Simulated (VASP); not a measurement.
## A VASP 6.6.1 single-point calculation on SnI₂

INCAR

```
GGA = PE
NELM = 67
NSW = 0
LASPH = .TRUE.
LWAVE = .FALSE.
ISYM = 1
SIGMA = 0.005
EDIFF = 1E-7
ENCUT = 520
NBANDS = 21
IBRION = -1
ISMEAR = -4
ISIF = 2
LCHARG = .FALSE.
LREAL = .FALSE.
PREC = Accurate
```

KPOINTS

```
KPOINTS created by Atomic Simulation Environment
0
Gamma
6 6 6
0 0 0
```

POSCAR

```
Sn I
 1.0000000000000000
    -0.0000000000000000    3.9144020073638610    3.9144020073638610
     3.9144020073638610   -0.0000000000000000    3.9144020073638610
     3.9144020073638610    3.9144020073638610   -0.0000000000000000
 Sn  I
   1   2
Cartesian
 -0.0000000000000000  0.0000000000000000  0.0000000000000000
  1.9572010036819305  1.9572010036819305  1.9572010036819305
  5.8716030110457913  5.8716030110457913  5.8716030110457913
```

The recommended PBE PAW datasets give the neutral cell 28 valence electrons.

Command

```
mpirun -np 1 vasp_std
```

Predict the outcome of this run.

It converged. Results: gap between bands v and c on the k mesh 1.50 eV; least direct gap on the k mesh 1.72 eV; pressure 0.3 GPa. Band v is the last that the valence electrons fill when counted band by band, and c is the next.

OSZICAR

```
N       E                     dE             d eps       ncg     rms          rms(c)
DAV:   1     0.207739890668E+03    0.20774E+03   -0.12106E+04   672   0.132E+03
DAV:   2     0.168681108065E+02   -0.19087E+03   -0.18318E+03   714   0.332E+02
DAV:   3    -0.729463138851E+01   -0.24163E+02   -0.23608E+02   827   0.107E+02
DAV:   4    -0.827940391511E+01   -0.98477E+00   -0.98360E+00   791   0.230E+01
DAV:   5    -0.831669533815E+01   -0.37291E-01   -0.37290E-01   928   0.473E+00    0.383E+00
DAV:   6    -0.804662903984E+01    0.27007E+00   -0.55775E-01   782   0.405E+00    0.239E+00
DAV:   7    -0.803084509476E+01    0.15784E-01   -0.23353E-01   757   0.190E+00    0.110E+00
DAV:   8    -0.803381966091E+01   -0.29746E-02   -0.34212E-02   757   0.135E+00    0.264E-01
DAV:   9    -0.803345876829E+01    0.36089E-03   -0.75036E-03   807   0.560E-01    0.965E-02
DAV:  10    -0.803346774212E+01   -0.89738E-05   -0.79744E-04   762   0.175E-01    0.484E-02
DAV:  11    -0.803350842422E+01   -0.40682E-04   -0.16830E-04   747   0.728E-02    0.216E-02
DAV:  12    -0.803351277344E+01   -0.43492E-05   -0.14872E-05   772   0.269E-02    0.179E-02
DAV:  13    -0.803351299366E+01   -0.22022E-06   -0.11721E-06   747   0.650E-03    0.659E-03
DAV:  14    -0.803351230407E+01    0.68959E-06   -0.24696E-06   772   0.114E-02    0.184E-03
DAV:  15    -0.803351228189E+01    0.22180E-07   -0.37609E-07   727   0.355E-03
   1 F= -.80335123E+01 E0= -.80335123E+01  d E =0.000000E+00
```

Standard output (part)

```
POSCAR found type information on POSCAR SnI
 POSCAR found :  2 types and       3 ions
 LDA part: xc-table for (Slater+PW92), standard interpolation
 POSCAR, INCAR and KPOINTS ok, starting setup
 WAVECAR not read
 entering main loop
```

On sound settings PBE gives a gap of 1.50 eV on its mesh and a pressure of 0.3 GPa for the intended cell.

Timing: the VASP run behind this (3 atoms in its input) took 49 s on one MPI rank of Intel Xeon Platinum 8488C. The host was shared with other jobs, which can slow a run.
